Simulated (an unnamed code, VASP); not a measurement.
**CoSi2 (CoSi2 (111) cell on the net) in two plane-wave programs**

One calculation is typed for both programs; each brings its own data sets. How far apart do they land? The cell is generated by rule, not measured, and may not be a known phase. The structure shown is the start of the unnamed-code relaxation below; VASP solves that cell, so the two are compared at the walk's first step.

Calculated with the unnamed code; plane waves, with VASP 6.6.1 beside it; PBE.

## Step 1: Set-up

The structure is trigonal, space group R-3m (No. 166). Conventional cell: a = 3.840 Å, b = 3.840 Å, c = 9.068 Å, α = 90.00°, β = 90.00°, γ = 120.00°. Nearest to Si lie 4 Co at 2.27 to 2.34 Å. Nearest to Co lie 8 Si at 2.27 to 2.34 Å. Farther neighbours are not listed.

## Step 2: unnamed code: relaxation, PBE

The unnamed code runs on its default PAW (the set named soft_2) files.

The two programs are compared at the cell with which this relaxation starts, whose forces are those of its first step.

Input file input.yaml:

```yaml
crystal:
  lattice:
    - [3.8402969286, 0.0, 0.0]
    - [-1.9201484643, 3.3257946983, 0.0]
    - [0.0, 0.0, 9.0679726313]
  atoms:
    - { symbol: Si, position: [0.6666666667, 0.3333333333, 0.0] }
    - { symbol: Co, position: [0.0, 0.0, 0.0833333333] }
    - { symbol: Si, position: [0.3333333333, 0.6666666667, 0.1666666667] }
    - { symbol: Si, position: [0.0, 0.0, 0.3333333333] }
    - { symbol: Co, position: [0.3333333333, 0.6666666667, 0.4166666667] }
    - { symbol: Si, position: [0.6666666667, 0.3333333333, 0.5] }
    - { symbol: Si, position: [0.3333333333, 0.6666666667, 0.6666666667] }
    - { symbol: Co, position: [0.6666666667, 0.3333333333, 0.75] }
    - { symbol: Si, position: [0.0, 0.0, 0.8333333333] }
hamiltonian:
  xc: pbe
kpoints:
  mp_grid: { grid: [10, 10, 4] }
scf:
  occupations: { method: fermi_dirac, width: 0.05 }
  convergence: { dr2_threshold: 1.0e-09 }
output:
  eigenvalues: true
relax:
  cell: { fix: [a, b, alpha, beta, gamma] }
  f_tol: 0.01
  max_steps: 40
checkpoint:
  write: pbe.m.run
  compress: false
  write_wavefunctions: false
```

Launch:

```
$ dft run input.yaml --threads 4 --pin off --max-ram 8192MiB --backend cpu --events-out ev --progress --plain --runs-dir out
```

Numbers of over 12 decimals in the logs are rounded to 6 here.

Output:

```text
Warning: relax.cell: scf.convergence.dr2_threshold = 1e-9 eV is looser than the 9e-10 eV advised for a relaxation that steers and ends on the stress (1e-10 eV for each atom of the cell: 9). What an SCF threshold leaves in a stress goes as its square root, and in the free energy as the threshold itself, and one threshold admits the most on a small cell: [figures from the program's tests cut] Set scf.convergence.dr2_threshold to 9e-10 eV or tighter. The threshold is an SCF's pass mark: one that does not reach it within its budget of iterations ends unconverged, or closes short of it on a stop that the run arms, and scf.convergence.dr2_threshold's page says what that costs each kind of run
Engine: dft, aarch64-unknown-linux-gnu
Pseudopotentials: kind: paw
Pseudopotential: Si, paw, valence charge 4, recommended cutoff 420 eV (normal), Si.paw
Pseudopotential: Co, paw, valence charge 17, recommended cutoff 420 eV (normal), Co.paw
Functional definition: PBE
  parameter kappa = 0.804
  parameter beta = 0.066725
  exchange = pbe_x(kappa = kappa, mu = beta*pi^2/3)
  correlation = pbe_c(beta = beta)
Crystal: 9 atoms, lattice volume = 115.817 Å³
Basis set: ecut = 420 eV, 2251 PW (Γ), exchange–correlation on 54×54×128 points (8 copies of the dense FFT grid, shifted against one another)
Bands: 47, of which v1, the nominal top of the filled ones, is band 38 counted from 1 (37 counted from 0)
Symmetry: 36 space group operations
Space group: R-3m (ITA 166), of the structure as read, at distance tolerance 4.9e-5 Å
k-points: 50 of 400
Non-local potential: Si, projectors of the file, l = 0: 2, l = 1: 2, l = 2: 2
Non-local potential: Co, projectors of the file, l = 0: 3, l = 1: 2, l = 2: 3, l = 3: 1
PAW form: soft (Blöchl's): semilocal exchange-correlation on the pseudo side does not see the compensation charge
PAW one-centre angular grid: Si, 110 points (default); XC on 64 Gauss nodes
PAW one-centre angular grid: Co, 590 points (default); XC on 64 Gauss nodes
Initial density: superposition of atomic densities (neutral atoms: chi_scale 0, normalization atom), corrected by the library's trained network
Initial wavefunctions: pseudopotential atomic-orbital guess
Functional: x = pbe(κ = 0.804, μ = 0.219515), c = pbe(β = 0.066725)
SCF iter   1: F=—  HF=-19197.433348 eV  |F-HF|=—  |Δ(HF+E_count)|=         —  Δρ=5.40e-3  dr2=3.38e-2  ethr=1.77e-3  ⟨swp⟩=7.0  Hψ=9811  notcnv=0  defer=14
preconditioner: auto → Kerker (q_TF=auto, 2.538 Å⁻¹)  [metal: Δε(μ)=0.028 eV  Ē_g=7.123 eV  σ=0.050 eV  W_gap=0.14  n_scr=36 (ndim 8)  ℏωp=24.6 eV  f_vac=0.003  D(μ)=3.21/eV (n_scr^D=24)]
SCF iter   2: F=—  HF=-19197.432281 eV  |F-HF|=—  |Δ(HF+E_count)|=   1.07e-3  Δρ=3.63e-3  dr2=1.76e-2  ethr=4.50e-5  ⟨swp⟩=1.9  Hψ=3300  notcnv=0  defer=53
SCF iter   3: F=—  HF=-19197.432398 eV  |F-HF|=—  |Δ(HF+E_count)|=   1.18e-4  Δρ=3.75e-3  dr2=1.03e-2  ethr=2.35e-5  ⟨swp⟩=2.0  Hψ=3465  notcnv=0  defer=53
SCF iter   4: F=—  HF=-19197.431634 eV  |F-HF|=—  |Δ(HF+E_count)|=   7.64e-4  Δρ=1.20e-3  dr2=1.21e-3  ethr=1.37e-5  ⟨swp⟩=1.3  Hψ=2308  notcnv=0  defer=53
SCF iter   5: F=—  HF=-19197.431617 eV  |F-HF|=—  |Δ(HF+E_count)|=   1.68e-5  Δρ=5.70e-4  dr2=2.68e-4  ethr=1.61e-6  ⟨swp⟩=1.0  Hψ=2219  notcnv=0  defer=53
SCF iter   6: F=—  HF=-19197.431608 eV  |F-HF|=—  |Δ(HF+E_count)|=   8.98e-6  Δρ=4.91e-5  dr2=4.28e-6  ethr=3.57e-7  ⟨swp⟩=2.0  Hψ=2802  notcnv=0  defer=53
SCF iter   7: F=—  HF=-19197.431569 eV  |F-HF|=—  |Δ(HF+E_count)|=   3.93e-5  Δρ=1.76e-5  dr2=3.39e-7  ethr=5.71e-9  ⟨swp⟩=2.0  Hψ=3488  notcnv=0  defer=53
SCF iter   8: F=—  HF=-19197.431569 eV  |F-HF|=—  |Δ(HF+E_count)|=   7.64e-8  Δρ=1.12e-5  dr2=9.33e-8  ethr=4.52e-10  ⟨swp⟩=2.0  Hψ=3393  notcnv=0  defer=53
SCF iter   9: F=—  HF=-19197.431569 eV  |F-HF|=—  |Δ(HF+E_count)|=   4.76e-9  Δρ=7.60e-6  dr2=4.57e-8  ethr=1.24e-10  ⟨swp⟩=1.0  Hψ=2219  notcnv=0  defer=53
SCF iter  10: F=-19197.431569 eV  HF=-19197.431569 eV  |F-HF|=4.51e-10  |Δ(HF+E_count)|=   3.78e-9  Δρ=7.65e-7  dr2=5.45e-10  ethr=1.33e-12  ⟨swp⟩=10.0  Hψ=10638  notcnv=0
SCF 1 converged in 10 iterations: F = -19197.431569 eV  dr2 = 5.45e-10
  greatest PAW one-centre occupation: 1.000 electrons in one spin orbital (limit 2), on the Co atom at site 7 (counted from 0), in its partial waves of l = 0
relax step   1: F+E_penalty+E_count = -19197.43156881 eV  Δ(F+E_penalty+E_count) = +0.000e0 eV  max|allowed force component| = 4.440e-1 eV/Å  Δτ_max = 0.0000 Å  P = -0.225 GPa  Ω = 115.817 Å³  fix = [a, b, alpha, beta, gamma]  reactions: a -4.004, b -4.004 GPa  (10 SCF iters, accepted)
[...]
relax step   5: F+E_penalty+E_count = -19197.49433024 eV  Δ(F+E_penalty+E_count) = -1.151e-4 eV  max|allowed force component| = 1.924e-4 eV/Å  Δτ_max = 0.0013 Å  P = -2.503 GPa  Ω = 117.183 Å³  energy of the carried Pulay correction = -5.978e-4 eV  fix = [a, b, alpha, beta, gamma]  reactions: a -3.753, b -3.753 GPa  (7 SCF iters, accepted)
[...]
relax step   6: F+E_penalty+E_count = -19197.49500442 eV  Δ(F+E_penalty+E_count) = -6.742e-4 eV  max|allowed force component| = 1.400e-4 eV/Å  Δτ_max = 0.0000 Å  P = -2.492 GPa  Ω = 117.183 Å³  fix = [a, b, alpha, beta, gamma]  reactions: a -3.748, b -3.748 GPa  stress off target by 1.90e-2 GPa on what of the cell is left free  SCF on the basis re-selected at this cell (its energy is not comparable with the rows above)  (6 SCF iters)
basis re-selected at this cell: Δ(F+E_penalty+E_count) = -6.742e-4 eV, ΔP = +0.010 GPa vs the last step (what re-selecting the basis moved, of the pressure what is left beyond the Pulay correction that the steps carried, after the strain that the cell walked since its last selection, with what the two solves' SCF thresholds leave and, on support functions, any second-order correction that the steps lacked; it is no m [...]
SCF converged after 6 iterations
Free energy (F): -19197.495004 eV
Harris-Foulkes:  -19197.495004 eV  (|F-HF|=8.00e-11)
Internal energy: -19197.469629 eV  (E = F + TS)
E sigma→0 (E₀):  -19197.482317 eV
Entropy (-TS):   -0.025376 eV (-2.820 meV/atom)
Fermi energy:    12.634981 eV
--- Per-component energies (eV) ---
  E_band       = -869.305690
  E_kinetic    = 1638.307646
  E_local      = -12344.867290  (includes V_loc(G=0)·N_el)
  E_nonlocal   = 1503.248672
  E_hartree    = 5367.253217
  E_xc         = -820.707075
  E_vxc        = -913.642685  (∫ρ·V_xc dr)
  E_paw        = -7623.710537  (= ΣΔE_a)
  E_vpaw       = -1486.857438  (= ΣTr[D̂ρ^β])
  E_aug_tail   = 0.000316  (compensation charges beyond the density's cutoff)
  E_ewald      = -6916.994578
  E_smearing   = -0.025376  (= −TS)
  E_closure    = 0.000000  (closes the sum)
  Σ components = -19197.495004   (vs F -19197.495004, Δ=0.00e0)
--- Forces (eV/Å), atoms counted from 1 ---
  atom   1  Si    -0.00000000    -0.00000000     0.00013997
  atom   2  Co     0.00000000     0.00000000     0.00000000
  atom   3  Si    -0.00000000     0.00000000    -0.00013997
  atom   4  Si    -0.00000000    -0.00000000     0.00013997
  atom   5  Co     0.00000000     0.00000000     0.00000000
  atom   6  Si     0.00000000     0.00000000    -0.00013997
  atom   7  Si    -0.00000000    -0.00000000     0.00013997
  atom   8  Co     0.00000000     0.00000000     0.00000000
  atom   9  Si    -0.00000000     0.00000000    -0.00013997
  max |Σ_I F_I| component: 1.11e-16 eV/Å
--- Stress (GPa, compression-positive) ---
       -3.747859      -0.000000       0.000000
       -0.000000      -3.747859      -0.000000
        0.000000      -0.000000       0.019014
  P = ⅓ Tr σ = -2.4922 GPa (-24.922 kbar)
--- Band table (eV; the first three rows and the last of 50) ---
  k-point 0: bands = [... 34 lower, 13.0141, 13.0141, 13.1757, 14.8923, 14.8923, 15.8574, 15.8574, 15.9071, ... 5 higher]
  k-point 1: bands = [... 34 lower, 13.3603, 13.7373, 13.7373, 14.5916, 14.7179, 14.9486, 15.1622, 15.1622, ... 5 higher]
  k-point 2: bands = [... 34 lower, 13.0136, 14.1253, 14.1253, 14.4607, 14.4607, 14.4607, 14.4607, 14.9368, ... 5 higher]
  k-point 49: bands = [... 34 lower, 11.4546, 11.4546, 11.9949, 12.0832, 12.0832, 15.4709, 15.4709, 16.0787, ... 5 higher]
--- Relaxed structure (5 steps of the walk, 5 accepted, 1 SCFs on fresh bases) ---
  F+E_penalty+E_count = -19197.49500442 eV   max|allowed force component| = 1.400e-4 eV/Å   (the final SCF, on the basis selected at the relaxed cell)
  cell:  # Å, volume = 117.1831 Å³
    - [3.840297, 0, 0]
    - [-1.920148, 3.325795, 0]
    - [0, 0, 9.174972]
  atoms:
    - { symbol: Si, position: [0.666667, 0.333333, 0.00280505] }
    - { symbol: Co, position: [0, 0, 0.083333] }
    - { symbol: Si, position: [0.333333, 0.666667, 0.163862] }
    - { symbol: Si, position: [4.902355637646036e-19, 0, 0.336138] }
    - { symbol: Co, position: [0.333333, 0.666667, 0.416667] }
    - { symbol: Si, position: [0.666667, 0.333333, 0.497195] }
    - { symbol: Si, position: [0.333333, 0.666667, 0.669472] }
    - { symbol: Co, position: [0.666667, 0.333333, 0.75] }
    - { symbol: Si, position: [-4.902355637646035e-19, 0, 0.830528] }
```

Run time: 25 s. Hardware: 4 threads of Arm Neoverse V2, shared host; peak memory 0.59 GiB.

The column dr2 measures how far the density is from self-consistency, as an energy; F and HF (Harris–Foulkes) agree once it is small.

## Step 3: VASP: single point, PBE, start cell, pair 1

The same cell, functional, mesh and smearing now go to VASP, with its own data sets.

Lines of VASP's logs that name or quote its potential files are left out.

Input file INCAR:

```
SYSTEM = CoSi2
PREC = Accurate
ENCUT = 520
EDIFF = 1E-06
NELM = 120
ISMEAR = -1
SIGMA = 0.05
LREAL = .FALSE.
ALGO = Normal
GGA = PE
NBANDS = 34
LASPH = .TRUE.
LORBIT = 11
LWAVE = .FALSE.
LCHARG = .FALSE.
ISIF = 2
GGA_COMPAT = .FALSE.
KPAR = 4
```

Input file POSCAR:

```
CoSi2
1.0
    3.8402970000      0.0000000000      0.0000000000
   -1.9201480000      3.3257950000      0.0000000000
    0.0000000000      0.0000000000      9.0679730000
Si Co
6 3
Direct
    0.6666665298      0.3333332331      0.9999999633
    0.3333331964      0.6666665664      0.1666666116
    0.9999998631      0.9999998998      0.3333332966
    0.6666665298      0.3333332331      0.4999999449
    0.3333331964      0.6666665664      0.6666666299
    0.9999998631      0.9999998998      0.8333332782
    0.9999998631      0.9999998998      0.0833332874
    0.3333331964      0.6666665664      0.4166666207
    0.6666665298      0.3333332331      0.7499999541
```

Input file KPOINTS:

```
Automatic mesh
0
Gamma
10 10 4
0 0 0
```

PAW data sets: Si and Co (PBE family, release 64).

Launch:

```
$ mpirun -np 4 vasp_std
```

Output:

```text
[banner, memory and clock lines left out]
running    4 mpi-ranks, on    1 nodes
 distrk:  each k-point on    1 cores,    4 groups
 distr:  one band on    1 cores,    1 groups

 POSCAR found type information on POSCAR SiCo
 POSCAR found :  2 types and       9 ions
 LDA part: xc-table for (Slater+PW92), standard interpolation
 POSCAR, INCAR and KPOINTS ok, starting setup
 FFT: planning ... GRIDC
 FFT: planning ... GRID_SOFT
 FFT: planning ... GRID
 WAVECAR not read
 entering main loop
       N       E                     dE             d eps       ncg     rms          rms(c)
DAV:   1     0.319374490378E+03    0.31937E+03   -0.20605E+04  3400   0.153E+03
DAV:   2    -0.341098063940E+02   -0.35348E+03   -0.33868E+03  3400   0.341E+02
DAV:   3    -0.609016635348E+02   -0.26792E+02   -0.25608E+02  4154   0.108E+02
DAV:   4    -0.619983462038E+02   -0.10967E+01   -0.10874E+01  4270   0.208E+01
DAV:   5    -0.620417518124E+02   -0.43406E-01   -0.43354E-01  4686   0.395E+00    0.247E+01
DAV:   6    -0.727881041507E+02   -0.10746E+02   -0.12587E+02  4774   0.145E+02    0.311E+01
DAV:   7    -0.575586703140E+02    0.15229E+02   -0.59688E+01  4492   0.122E+02    0.776E+00
DAV:   8    -0.580998863511E+02   -0.54122E+00   -0.69999E+00  3922   0.129E+01    0.532E+00
DAV:   9    -0.577927462282E+02    0.30714E+00   -0.89932E-01  4890   0.125E+01    0.153E+00
DAV:  10    -0.577931848819E+02   -0.43865E-03   -0.54380E-02  3754   0.132E+00    0.796E-01
DAV:  11    -0.577899879005E+02    0.31970E-02   -0.20078E-02  4760   0.169E+00    0.412E-01
DAV:  12    -0.577894282129E+02    0.55969E-03   -0.13652E-03  5106   0.472E-01    0.186E-01
DAV:  13    -0.577894633099E+02   -0.35097E-04   -0.11580E-03  5186   0.336E-01    0.111E-01
DAV:  14    -0.577893808474E+02    0.82463E-04   -0.31489E-04  5270   0.230E-01    0.200E-02
DAV:  15    -0.577893829915E+02   -0.21441E-05   -0.15392E-05  3836   0.194E-02    0.783E-03
DAV:  16    -0.577893835967E+02   -0.60521E-06   -0.37911E-07  2142   0.635E-03
   1 F= -.57789384E+02 E0= -.57776240E+02  d E =-.262876E-01
```

From OUTCAR (step 3):

```text
ion  position               nearest neighbor table
   1  0.667  0.333  1.000-   9 2.27   7 2.34   7 2.34   7 2.34   2 2.68   6 2.68   2 2.68   2 2.68
                             6 2.68   6 2.68
   2  0.333  0.667  0.167-   8 2.27   7 2.34   7 2.34   7 2.34   1 2.68   3 2.68   1 2.68   1 2.68
                             3 2.68   3 2.68
   3  1.000  1.000  0.333-   7 2.27   8 2.34   8 2.34   8 2.34   4 2.68   2 2.68   4 2.68   4 2.68
                             2 2.68   2 2.68
   4  0.667  0.333  0.500-   9 2.27   8 2.34   8 2.34   8 2.34   3 2.68   5 2.68   3 2.68   3 2.68
                             5 2.68   5 2.68
   5  0.333  0.667  0.667-   8 2.27   9 2.34   9 2.34   9 2.34   6 2.68   4 2.68   6 2.68   6 2.68
                             4 2.68   4 2.68
   6  1.000  1.000  0.833-   7 2.27   9 2.34   9 2.34   9 2.34   5 2.68   1 2.68   5 2.68   5 2.68
                             1 2.68   1 2.68
   7  1.000  1.000  0.083-   3 2.27   6 2.27   1 2.34   2 2.34   2 2.34   1 2.34   1 2.34   2 2.34

  LATTYP: Found a hexagonal cell.
 ALAT       =     3.8402970000
 C/A-ratio  =     2.3612686727

 Subroutine GETGRP returns: Found 12 space group operations
 (whereof  6 operations were pure point group operations)

The static configuration has the point symmetry C_3v.
 The point group associated with its full space group is D_3d.

 Found     50 irreducible k-points:

   k-points           NKPTS =     50   k-points in BZ     NKDIM =     50   number of bands    NBANDS=     34

   dimension x,y,z NGX =    30 NGY =   30 NGZ =   70
   dimension x,y,z NGXF=    60 NGYF=   60 NGZF=  140

   ENCUT  =  520.0 eV  38.22 Ry    6.18 a.u.   7.14  7.14 16.86*2*pi/ulx,y,z

   NELECT =      51.0000    total number of electrons

 k-points in reciprocal lattice and weights: Automatic mesh
   0.00000000  0.00000000  0.00000000       0.003
   0.10000000  0.00000000  0.00000000       0.015
   0.20000000  0.00000000  0.00000000       0.015
   0.30000000  0.00000000  0.00000000       0.015
   0.40000000  0.00000000  0.00000000       0.015
   0.50000000  0.00000000  0.00000000       0.007
   0.10000000  0.10000000  0.00000000       0.015
   0.20000000  0.10000000  0.00000000       0.030
   0.30000000  0.10000000  0.00000000       0.030
[...]
0.40000000  0.20000000  0.50000000       0.015
   0.30000000  0.30000000  0.50000000       0.015

 average (electrostatic) potential at core
       1 -79.5218       2 -79.5218       3 -79.5218       4 -79.5218       5 -79.5218
       6 -79.5218       7 -78.3279       8 -78.3279       9 -78.3279

 E-fermi :  10.0392

 k-point     1 :       0.0000    0.0000    0.0000
  band No.  band energies     occupation
    ...
     16       7.9910      2.00000
     17       8.1329      2.00000
     18       8.1329      2.00000
     19       8.3280      2.00000
     20       8.3280      2.00000
     21      10.3419      0.00469
     22      10.3419      0.00469
     23      10.3419      0.00469
     24      10.3419      0.00469
     25      10.6634      0.00001
    ...

 k-point     2 :       0.1000    0.0000    0.0000
  band No.  band energies     occupation
    ...
     18       8.2684      2.00000
     19       8.2787      2.00000
     20       8.3013      2.00000
     21       9.5847      1.99977
     22       9.7361      1.99536
     23      10.2990      0.01102
     24      10.6383      0.00001
     25      10.7212      0.00000
     26      11.8829      0.00000
     27      12.0812      0.00000
    ...

 k-point     3 :       0.2000    0.0000    0.0000
  band No.  band energies     occupation
    ...
     20       8.4672      2.00000
     21       9.0617      2.00000
     22       9.1234      2.00000
     23       9.7315      1.99576
     24       9.9700      1.59936
     25      10.4534      0.00050
     26      11.1559      0.00000
     27      11.3980      0.00000
     28      11.8077      0.00000
     29      12.4544      0.00000
    ...

  Total       -2.9759219     -2.9759223      5.1851567     -0.0000004      0.0000000      0.0000000
  in kB      -41.1681737    -41.1681796     71.7301861     -0.0000062      0.0000000      0.0000000
  external PRESSURE =      -3.5353891 kB  Pullay stress =       0.0000000 kB

  energy-cutoff  :      520.00
  volume of cell :      115.82
      direct lattice vectors                 reciprocal lattice vectors
     3.840297000  0.000000000  0.000000000     0.260396527  0.150339955  0.000000000
    -1.920148000  3.325795000  0.000000000     0.000000000  0.300679988  0.000000000
     0.000000000  0.000000000  9.067973000     0.000000000  0.000000000  0.110278229

 POSITION                                       TOTAL-FORCE (eV/Angst)
 -----------------------------------------------------------------------------------
      1.92015      1.10860      9.06797         0.000000     -0.000000      0.444972
     -0.00000      2.21720      1.51133        -0.000000     -0.000000     -0.444972
      1.92015      3.32579      3.02266         0.000000      0.000000      0.444972
      1.92015      1.10860      4.53399        -0.000000     -0.000000     -0.444972
     -0.00000      2.21720      6.04531         0.000000      0.000000      0.444972
      1.92015      3.32579      7.55664        -0.000000      0.000000     -0.444972
      1.92015      3.32579      0.75566         0.000000      0.000000     -0.000000
     -0.00000      2.21720      3.77832         0.000000      0.000000     -0.000000
      1.92015      1.10860      6.80098         0.000000      0.000000     -0.000000
 -----------------------------------------------------------------------------------
    total drift:                                0.000047      0.000048     -0.000002

  FREE ENERGIE OF THE ION-ELECTRON SYSTEM (eV)
  ---------------------------------------------------
  free  energy   TOTEN  =       -57.7893835967 eV

  energy  without entropy=      -57.7630960249  energy(sigma->0) =      -57.77623981

 total charge
# of ion       s       p       d       tot
------------------------------------------
    1        0.718   0.870   0.000   1.588
    2        0.718   0.870   0.000   1.588
    3        0.718   0.870   0.000   1.588
    4        0.718   0.870   0.000   1.588
    5        0.718   0.870   0.000   1.588
    6        0.718   0.870   0.000   1.588
    7        0.538   0.715   7.591   8.844
    8        0.538   0.715   7.591   8.844
    9        0.538   0.715   7.591   8.844
--------------------------------------------------
tot          5.919   7.366  22.774  36.059

[... 3 further parts left out ...]
```

This run has no spin polarisation, so a moment on Co, if there is one, isn't seen. Its electron count is odd, so without a moment it is a metal by construction.

[end of part 1 of 3]

[Lines on the potential files, build, host, timing and source positions are cut from VASP's logs without a mark.]

[Logs are printed without paths, hosts, clocks, repeated set-up lines and the standing remarks that a program may print on its own settings, such as how far it seeks lower states.]

[Hosts, paths, dates, database ids (printed as entryN), source tags and the programs' standing remarks are cut or masked in the printed files.]

[VASP runs that did not converge can be left out without a line of their own.]
